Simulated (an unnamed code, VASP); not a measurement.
# TiSi in two plane-wave programs, part 2 of 2

One calculation is typed for both programs; each brings its own data sets. How far apart do they land? The cell is generated by rule, not measured, and may not be a known phase. The cell is taken from a series of runs on this material, whose earlier steps may have relaxed, scaled, displaced or heated it; both programs get it as it stands.

VASP 6.6.1 and the unnamed code.

So far: Starting point; VASP: zone-centre phonons, PBEsol.

**2. VASP: zone-centre phonons, PBEsol (continued)**

Level of this step: PBEsol; plane waves and PAW (Ti_sv, Si); invented cell (VASP).

Numbers of over 12 decimals in the logs are rounded to 6 here.

OUTCAR, selected parts (step 2):

```text
ion  position               nearest neighbor table
   1  0.000  0.961  0.961-   4 2.66   4 2.66   3 2.66   3 2.66   4 2.76   4 2.76   3 2.76   3 2.76

  LATTYP: Found a simple monoclinic cell.
 ALAT       =     4.6406921432
 B/A-ratio  =     0.5779090683
 C/A-ratio  =     1.0000114408
 COS(beta)  =    -0.2077512777

 Subroutine GETGRP returns: Found  4 space group operations
 (whereof  2 operations were pure point group operations)

The static configuration has the point symmetry C_1h.
 The point group associated with its full space group is C_2h.

 Found    238 irreducible k-points:

   k-points           NKPTS =    238   k-points in BZ     NKDIM =    238   number of bands    NBANDS=     22

   dimension x,y,z NGX =    20 NGY =   36 NGZ =   36
   dimension x,y,z NGXF=    40 NGYF=   72 NGZF=   72

   ENCUT  =  500.0 eV  36.75 Ry    6.06 a.u.   4.89  8.46  8.46*2*pi/ulx,y,z

   NELECT =      32.0000    total number of electrons

 k-points in reciprocal lattice and weights: Automatic mesh
   0.00000000  0.00000000  0.00000000       0.001
   0.08333333  0.00000000  0.00000000       0.003
   0.16666667  0.00000000  0.00000000       0.003
   0.25000000  0.00000000  0.00000000       0.003
   0.33333333  0.00000000  0.00000000       0.003
   0.41666667  0.00000000  0.00000000       0.003
   0.50000000  0.00000000  0.00000000       0.001
   0.00000000  0.12500000 -0.00000000       0.003
   0.00000000 -0.00000000 -0.12500000       0.003
[...]
0.41666667  0.50000000  0.50000000       0.003
   0.50000000  0.50000000  0.50000000       0.001

 average (electrostatic) potential at core
       1 -69.8034       2 -69.8034       3 -78.6589       4 -78.6589

  Total        0.0039177      0.0243910      0.0174746      0.0000000      0.0004338      0.0000000
  in kB        0.1111002      0.6916841      0.4955488      0.0000000      0.0123007      0.0000000
  external PRESSURE =       0.4327777 kB  Pullay stress =       0.0000000 kB

  energy-cutoff  :      500.00
  volume of cell :       56.50
      direct lattice vectors                 reciprocal lattice vectors
    -2.681898073  0.000000000  0.000000000    -0.372870248  0.000000000  0.000000000
     0.000000000 -3.606257429 -2.920775740     0.000000000 -0.138648065 -0.171187188
     0.000000000 -3.606295178  2.920813489     0.000000000 -0.138646273  0.171185396

 POSITION                                       TOTAL-FORCE (eV/Angst)
 -----------------------------------------------------------------------------------
      0.00000     -6.92989      0.00005         0.000000     -0.000895     -0.000015
      0.00000     -3.88891      0.00003         0.000000      0.000895      0.000015
     -1.34095     -1.80313      1.20583         0.000000      0.000005     -0.002395
     -1.34095     -1.80312     -1.20579         0.000000     -0.000005      0.002395
 -----------------------------------------------------------------------------------
    total drift:                                0.000000     -0.000000     -0.000000

 Eigenvectors and eigenvalues of the dynamical matrix
 ----------------------------------------------------

   1 f  =   12.543838 THz    78.815260 2PiTHz  418.417404 cm-1    51.877123 meV
             X         Y         Z           dx          dy          dz
      0.000000 -6.929892  0.000047    -0.000000   -0.256606    0.000906
      0.000000 -3.888911  0.000031    -0.000000    0.256606   -0.000906
     -1.340949 -1.803133  1.205829    -0.000000    0.000673   -0.658902
     -1.340949 -1.803117 -1.205789     0.000000   -0.000673    0.658902

   2 f  =   10.051650 THz    63.156381 2PiTHz  335.286964 cm-1    41.570267 meV
             X         Y         Z           dx          dy          dz
      0.000000 -6.929892  0.000047    -0.000000   -0.429990   -0.001826
      0.000000 -3.888911  0.000031    -0.000000   -0.429990   -0.001826
     -1.340949 -1.803133  1.205829    -0.000000    0.561338    0.002163
     -1.340949 -1.803117 -1.205789     0.000000    0.561338    0.002163

   3 f  =   10.046313 THz    63.122846 2PiTHz  335.108928 cm-1    41.548193 meV
             X         Y         Z           dx          dy          dz
      0.000000 -6.929892  0.000047    -0.000000    0.000491    0.438375
      0.000000 -3.888911  0.000031    -0.000000   -0.000491   -0.438375
     -1.340949 -1.803133  1.205829    -0.000000    0.554821    0.000978
     -1.340949 -1.803117 -1.205789     0.000000   -0.554821   -0.000978

   4 f  =    8.328304 THz    52.328277 2PiTHz  277.802316 cm-1    34.443082 meV
             X         Y         Z           dx          dy          dz
      0.000000 -6.929892  0.000047     0.000000    0.001447   -0.430023
      0.000000 -3.888911  0.000031     0.000000    0.001447   -0.430023
     -1.340949 -1.803133  1.205829    -0.000000   -0.002454    0.561313
     -1.340949 -1.803117 -1.205789    -0.000000   -0.002454    0.561313

   5 f  =    6.712421 THz    42.175383 2PiTHz  223.902252 cm-1    27.760329 meV
             X         Y         Z           dx          dy          dz
      0.000000 -6.929892  0.000047    -0.430094   -0.000000    0.000000
      0.000000 -3.888911  0.000031    -0.430094    0.000000   -0.000000
     -1.340949 -1.803133  1.205829     0.561265   -0.000000    0.000000
     -1.340949 -1.803117 -1.205789     0.561265    0.000000    0.000000

   6 f  =    5.869650 THz    36.880100 2PiTHz  195.790454 cm-1    24.274912 meV
             X         Y         Z           dx          dy          dz
      0.000000 -6.929892  0.000047     0.000069    0.000000    0.000000
      0.000000 -3.888911  0.000031    -0.000069   -0.000000   -0.000000
     -1.340949 -1.803133  1.205829     0.707107   -0.000000   -0.000000
     -1.340949 -1.803117 -1.205789    -0.707107    0.000000    0.000000

   7 f  =    5.659867 THz    35.561994 2PiTHz  188.792848 cm-1    23.407319 meV
             X         Y         Z           dx          dy          dz
      0.000000 -6.929892  0.000047    -0.000000    0.658890   -0.003454
      0.000000 -3.888911  0.000031    -0.000000   -0.658890    0.003454
     -1.340949 -1.803133  1.205829    -0.000000    0.002598   -0.256603
     -1.340949 -1.803117 -1.205789     0.000000   -0.002598    0.256603

   8 f  =    4.863770 THz    30.559969 2PiTHz  162.237908 cm-1    20.114928 meV
             X         Y         Z           dx          dy          dz
      0.000000 -6.929892  0.000047     0.000000    0.004133    0.554810
      0.000000 -3.888911  0.000031     0.000000   -0.004133   -0.554810
     -1.340949 -1.803133  1.205829    -0.000000   -0.438368   -0.001294
     -1.340949 -1.803117 -1.205789     0.000000    0.438368    0.001294

   9 f/i=    0.001517 THz     0.009529 2PiTHz    0.050586 cm-1     0.006272 meV
             X         Y         Z           dx          dy          dz
      0.000000 -6.929892  0.000047     0.000000   -0.221101    0.516056
      0.000000 -3.888911  0.000031     0.000000   -0.221101    0.516056
     -1.340949 -1.803133  1.205829     0.000000   -0.169210    0.395182
     -1.340949 -1.803117 -1.205789     0.000000   -0.169210    0.395182

  10 f/i=    0.001757 THz     0.011040 2PiTHz    0.058608 cm-1     0.007266 meV
             X         Y         Z           dx          dy          dz
      0.000000 -6.929892  0.000047     0.561265    0.000000   -0.000000
      0.000000 -3.888911  0.000031     0.561265    0.000000   -0.000000
     -1.340949 -1.803133  1.205829     0.430094    0.000000   -0.000000
     -1.340949 -1.803117 -1.205789     0.430094    0.000000   -0.000000

  11 f/i=    0.004442 THz     0.027908 2PiTHz    0.148159 cm-1     0.018369 meV
             X         Y         Z           dx          dy          dz
      0.000000 -6.929892  0.000047     0.000000   -0.515966   -0.220824
      0.000000 -3.888911  0.000031     0.000000   -0.515966   -0.220824
     -1.340949 -1.803133  1.205829     0.000000   -0.395299   -0.169572
     -1.340949 -1.803117 -1.205789     0.000000   -0.395299   -0.169572

  12 f/i=    0.982373 THz     6.172435 2PiTHz   32.768453 cm-1     4.062768 meV
             X         Y         Z           dx          dy          dz
      0.000000 -6.929892  0.000047     0.707107    0.000000    0.000000
      0.000000 -3.888911  0.000031    -0.707107    0.000000    0.000000
     -1.340949 -1.803133  1.205829    -0.000069    0.000000    0.000000
     -1.340949 -1.803117 -1.205789     0.000069    0.000000    0.000000

 ELASTIC MODULI CONTR FROM IONIC RELAXATION (kBar)
 Direction    XX          YY          ZZ          XY          YZ          ZX
 --------------------------------------------------------------------------------
 XX         -34.0443    -74.9539    136.4750     -0.0000      0.9816     -0.0000
 YY         -74.9539   -180.7763    308.9242     -0.0000      1.0723     -0.0000
 ZZ         136.4750    308.9242   -551.6946      0.0000     -2.5307      0.0000
 XY          -0.0000     -0.0000      0.0000     -0.0000      0.0000      0.0004
 YZ           0.9816      1.0723     -2.5307      0.0000    -11.3459     -0.0000
 ZX          -0.0000     -0.0000      0.0000      0.0004     -0.0000     -0.0086
 --------------------------------------------------------------------------------
```

**3. The unnamed code: zone-centre phonons, PBEsol**

The unnamed code runs on its default PAW (the set named soft_2) files.

The same cell, functional, mesh and smearing now go to the unnamed code, which takes its cutoff from its data sets.

input.yaml

```yaml
crystal:
  lattice:
    - [-2.6818980727, 0.0, 0.0]
    - [0.0, -3.6062574293, -2.9207757397]
    - [0.0, -3.6062951783, 2.9208134886]
  atoms:
    - { symbol: Ti, position: [0.0, -0.0391901055, -0.0391864589] }
    - { symbol: Ti, position: [0.0, 0.5391901055, 0.5391864589] }
    - { symbol: Si, position: [0.5, 0.043583364, 0.4564194229] }
    - { symbol: Si, position: [0.5, 0.456416636, 0.0435805771] }
kpoints:
  mp_grid: { grid: [12, 8, 8] }
hamiltonian:
  xc: pbesol
scf:
  occupations: { method: methfessel_paxton, width: 0.15 }
output:
  eigenvalues: true
phonons:
  method: dfpt
```

Command:

```sh
$ dft run input.yaml --threads 4 --pin off --max-ram 7168MiB --backend cpu --events-out ev --progress --plain --runs-dir out
```

Output:

```text
Warning: 4 symmetry operations that the atoms keep within the bar at which the run's group was sought (crystal.symmetry.tolerance 1.0e-5, or twice it) were not taken beside the 4 unitary ones that the detection took (of a slab, those that keep its plane). If the more symmetric cell is meant, write the vectors of crystal.lattice to more decimals, or, with the positions in fractional coordinates, give it by lengths and [...]
zone centre: on kpoints.mp_grid the ground state, and the responses unless they are solved on pairs of k-points, stand on 238 of the mesh's 768 k-points, reduced under 2 symmetry operations, with k and −k counted as one. Each operation leaves every solved displacement unchanged or reverses it
Engine: dft, aarch64-unknown-linux-gnu
Pseudopotentials: kind: paw
Pseudopotential: Ti, paw, valence charge 12, recommended cutoff 420 eV (normal), Ti.paw
Pseudopotential: Si, paw, valence charge 4, recommended cutoff 420 eV (normal), Si.paw
Functional definition: PBEsol
  exchange = pbesol_x
  correlation = pbesol_c
Crystal: 4 atoms, lattice volume = 56.498 Å³
Basis set: ecut = 420 eV, 1105 PW (Γ), exchange–correlation on 36×64×64 points (8 copies of the dense FFT grid, shifted against one another)
Bands: 20, of which v1, the nominal top of the filled ones, is band 16 counted from 1 (15 counted from 0)
Symmetry: 4 space group operations
k-points: 238 of 768 (irreducible under 2 space group operations, time reversal used)
Non-local potential: Ti, projectors of the file, l = 0: 3, l = 1: 2, l = 2: 3, l = 3: 1
Non-local potential: Si, projectors of the file, l = 0: 2, l = 1: 2, l = 2: 2
PAW form: soft (Blöchl's): semilocal exchange-correlation on the pseudo side does not see the compensation charge
PAW frozen core: Ti, regenerated for the run's functional, and the local potential with it (the file was generated under x = pbe(κ = 0.804, μ = 0.219515), c = pbe(β = 0.066725))
PAW frozen core: Si, regenerated for the run's functional, and the local potential with it (the file was generated under x = pbe(κ = 0.804, μ = 0.219515), c = pbe(β = 0.066725))
PAW one-centre angular grid: Ti, 590 points (default); XC on 64 Gauss nodes
PAW one-centre angular grid: Si, 110 points (default); XC on 64 Gauss nodes
Initial density: superposition of atomic densities (neutral atoms: chi_scale 0, normalization atom), corrected by the library's trained network
Initial wavefunctions: pseudopotential atomic-orbital guess
Functional: x = pbesol(κ = 0.804, μ = 0.123457), c = pbesol(β = 0.046)
SCF iter   1: F=—  HF=-6193.271387 eV  |F-HF|=—  |Δ(HF+E_count)|=         —  Δρ=4.94e-3  dr2=9.14e-3  ethr=1.77e-3  ⟨swp⟩=5.1  Hψ=48706  notcnv=0
automatic band count: the SCF goes on with 24 bands, as 20 were too few: they end inside the smearing window of the response
preconditioner: auto → Kerker (q_TF=auto, 2.482 Å⁻¹)  [metal: Δε(μ)=0.022 eV  Ē_g=6.394 eV  σ=0.150 eV  W_gap=0.13  n_scr=10 (ndim 8)  ℏωp=19.8 eV  f_vac=0.000  D(μ)=2.14/eV (n_scr^D=10)]
SCF iter   2: F=—  HF=-6193.269564 eV  |F-HF|=—  |Δ(HF+E_count)|=   1.82e-3  S|Δr|=    0.00e0  Δρ=2.65e-3  dr2=3.05e-3  ethr=2.86e-5  ⟨swp⟩=1.0  Hψ=7633  notcnv=0
SCF iter   3: F=—  HF=-6193.268961 eV  |F-HF|=—  |Δ(HF+E_count)|=   6.03e-4  S|Δr|=    0.00e0  Δρ=4.85e-4  dr2=2.06e-4  ethr=9.53e-6  ⟨swp⟩=2.4  Hψ=8235  notcnv=0
SCF iter   4: F=—  HF=-6193.268915 eV  |F-HF|=—  |Δ(HF+E_count)|=   4.56e-5  S|Δr|=    0.00e0  Δρ=6.10e-5  dr2=1.05e-6  ethr=6.45e-7  ⟨swp⟩=2.0  Hψ=6980  notcnv=0
SCF iter   5: F=—  HF=-6193.268914 eV  |F-HF|=—  |Δ(HF+E_count)|=   9.37e-7  S|Δr|=    0.00e0  Δρ=1.48e-5  dr2=1.22e-7  ethr=3.28e-9  ⟨swp⟩=2.5  Hψ=7831  notcnv=0
SCF iter   6: F=—  HF=-6193.268914 eV  |F-HF|=—  |Δ(HF+E_count)|=   2.47e-8  S|Δr|=    0.00e0  Δρ=2.77e-6  dr2=4.18e-9  ethr=3.83e-10  ⟨swp⟩=2.0  Hψ=6837  notcnv=0
SCF iter   7: F=—  HF=-6193.268914 eV  |F-HF|=—  |Δ(HF+E_count)|=   1.23e-9  S|Δr|=    0.00e0  Δρ=6.70e-7  dr2=1.63e-10  ethr=1.31e-11  ⟨swp⟩=2.1  Hψ=8530  notcnv=0
SCF iter   8: F=-6193.268914 eV  HF=-6193.268914 eV  |F-HF|=7.28e-12  |Δ(HF+E_count)|=  5.18e-11  S|Δr|=    0.00e0  Δρ=1.36e-7  dr2=9.12e-12  ethr=1.00e-12  ⟨swp⟩=8.2  Hψ=26677  notcnv=0
SCF 1 converged in 8 iterations: F = -6193.268914 eV  dr2 = 9.12e-12
  greatest PAW one-centre occupation: 0.999 electrons in one spin orbital (limit 2), on the Ti atom at site 1 (counted from 0), in its partial waves of l = 0
DFPT response loops at Γ: preconditioner auto → Kerker (q_TF=auto, 2.482 Å⁻¹) (partly filled bands, converged f_vac=0.000); β = 1.00, the filter's whole step (`scf.mixing.beta` (0.50) is not read by the response loops under this deck's `scf.mixing.preconditioner`; to damp them name `kerker` or `kerker_dos`, under which they read `scf.mixing.beta`, and type it under 1.00, their step now; both keys bind the ground state too); Broyden in place of MSR1
SCF converged after 8 iterations
Stability not checked: this state was not tested for a lower state beside it, because cold or Methfessel-Paxton smearing, or corrected tetrahedra, fill the levels in a way that the test cannot read (fill_not_monotonic; see scf.lower_state_search)
Free energy (F): -6193.268914 eV
Harris-Foulkes:  -6193.268914 eV  (|F-HF|=7.28e-12)
Internal energy: -6193.269492 eV  (E = F + TS)
E sigma→0 (E₀):  -6193.269059 eV
Entropy (-TS):   0.000578 eV (0.145 meV/atom)
Fermi energy:    13.984750 eV
Step filling:    the computed levels leave a gap of 0.0000 eV = 0.0 smearing widths at the electron count; against every level under it full and every level over it empty, smearing changes F+E_penalty+E_count by +0.543 meV and its σ→0 estimate by +0.399 meV
--- Per-component energies (eV) ---
  E_band       = -240.026881
  E_kinetic    = 636.651742
  E_local      = -1868.216001  (includes V_loc(G=0)·N_el)
  E_nonlocal   = 70.944370
  E_hartree    = 806.337860
  E_xc         = -308.295397
  E_vxc        = -344.020188  (∫ρ·V_xc dr)
  E_paw        = -3044.158438  (= ΣΔE_a)
  E_vpaw       = -348.062648  (= ΣTr[D̂ρ^β])
  E_aug_tail   = 0.000227  (compensation charges beyond the density's cutoff)
  E_ewald      = -2486.875745
  E_core_change = 0.341890  (= ΣΔE_core)
  E_smearing   = 0.000578  (= −TS)
  E_closure    = 0.000000  (closes the sum)
  Σ components = -6193.268914   (vs F -6193.268914, Δ=0.00e0)
--- Band table (eV; the first three rows and the last of 238) ---
  k-point 0: bands = [... 12 lower, 11.1412, 11.9247, 12.4203, 12.5270, 15.6351, 15.8764, 16.0114, 16.4505, ... 4 higher]
  k-point 1: bands = [... 12 lower, 11.1719, 11.9750, 12.3931, 12.7304, 15.5141, 15.8908, 15.9904, 16.4210, ... 4 higher]
  k-point 2: bands = [... 12 lower, 10.7889, 12.1372, 12.4717, 12.9481, 15.3196, 15.9036, 15.9606, 16.3507, ... 4 higher]
  k-point 237: bands = [... 12 lower, 10.9011, 11.0684, 12.4720, 12.8278, 14.1062, 14.1411, 14.3946, 15.0060, ... 4 higher]
--- Phonons (Γ-DFPT): 6 representative perturbations + reference, on 238 of 768 k-points (Σ response iterations 18) ---
  k mesh reduced under 2 symmetry operations, with k and −k counted as one. Each operation leaves every solved displacement unchanged or reverses it
  ASR residual: 7.110e-5 → 0.000e0 eV/Å²; symmetrization residual: 6.283e-7 eV/Å²
  ASR residual per site (eV/Å²): 7.11e-5 7.11e-5 3.14e-5 3.14e-5
  Γ frequencies (cm⁻¹): -35.20 0.00 0.00 0.00 162.81 188.68 195.38 223.25 277.34 334.49 334.50 417.52
  non-analytic LO–TO correction: not included (Born effective charges unavailable; polar crystals: no LO–TO splitting at Γ)
```

The job ended after 41 s (4 threads of Arm Neoverse V2, shared host).

**4. Comparison**

Known differences besides the potentials themselves: the cutoff is 420 eV in the unnamed code and 500 eV in VASP; the unnamed code makes its cores anew for this functional, VASP keeps those of its PBE data sets. Total energies have different zeros and are not compared.

Both answers:

```
                                              quantity  unnamed  VASP  difference
optical mode 1 (imaginary, printed as negative) (cm⁻¹)   -35.2  -32.8        -2.4
                                 optical mode 2 (cm⁻¹)   162.8  162.2     +0.35 %
                                 optical mode 3 (cm⁻¹)   188.7  188.8     -0.06 %
                                 optical mode 4 (cm⁻¹)   195.4  195.8     -0.21 %
                                 optical mode 5 (cm⁻¹)   223.2  223.9     -0.29 %
                                 optical mode 6 (cm⁻¹)   277.3  277.8     -0.17 %
                                 optical mode 7 (cm⁻¹)   334.5  335.1     -0.18 %
                                 optical mode 8 (cm⁻¹)   334.5  335.3     -0.23 %
                                 optical mode 9 (cm⁻¹)   417.5  418.4     -0.21 %
```

Modes are paired by rising frequency, not by their patterns, so a pair may set unlike modes beside each other; they are those without the splitting of longitudinal modes.

**5. Results**

```
r.m.s. difference of the optical zone-centre modes, each program's sorted by frequency (zone-centre phonons, PBEsol) : 0.99 cm⁻¹
```

The r.m.s. difference of the optical zone-centre modes, each program's sorted by frequency is 0.99 cm⁻¹ (zone-centre phonons, PBEsol). Such differences can come from data sets, numerical settings and the points named under the comparisons, not from the functional's error against experiment.

[Lines on the potential files, build, host, timing and source positions are cut from VASP's logs without a mark.]

[Logs are printed without paths, hosts, clocks, repeated set-up lines and the standing remarks that a program may print on its own settings, such as how far it seeks lower states.]

[Hosts, paths, dates, database ids (printed as entryN), source tags and the programs' standing remarks are cut or masked in the printed files.]

[VASP runs that did not converge can be left out without a line of their own.]
